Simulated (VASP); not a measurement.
Input:

```
CELL_PARAMETERS angstrom
      4.42194     0.00000     0.00000
      0.00000     5.40590     0.00000
      0.00000     0.00000     3.38569
ATOMIC_POSITIONS crystal
  Fe 0.00000 0.00000 0.00000
  Fe 0.50000 0.50000 0.50000
  S  0.19783 0.38017 0.00000
  S  0.80217 0.61983 0.00000
  S  0.69783 0.11983 0.50000
  S  0.30217 0.88017 0.50000
```

All values below come from SCAN meta-GGA, VASP's PBE PAW potentials (set 64) (plane waves; VASP). Settings: 400 eV cut-off, 6×5×7 Γ-centred mesh, tetrahedra with Blöchl corrections, potentials Fe S.

The path is coarsely sampled, so an indirect gap can come out somewhat too large.

Predict the energy per atom (σ→0), band gap (over mesh and band path) with the smallest direct gap where there is one.

```yaml
band gap (over mesh and band path): 1.66 eV
smallest direct gap (over mesh and band path): 1.97 eV
energy per atom (σ→0): -13.050 eV/atom
```

Total energies compare only between runs with the same potentials, cut-off and functional.

The structure comes from a measured FeS2 entry (Pnnm) of the Crystallography Open Database, whose conditions weren't checked. It was relaxed first. The run is not spin-polarised, so no magnetic state was tried.
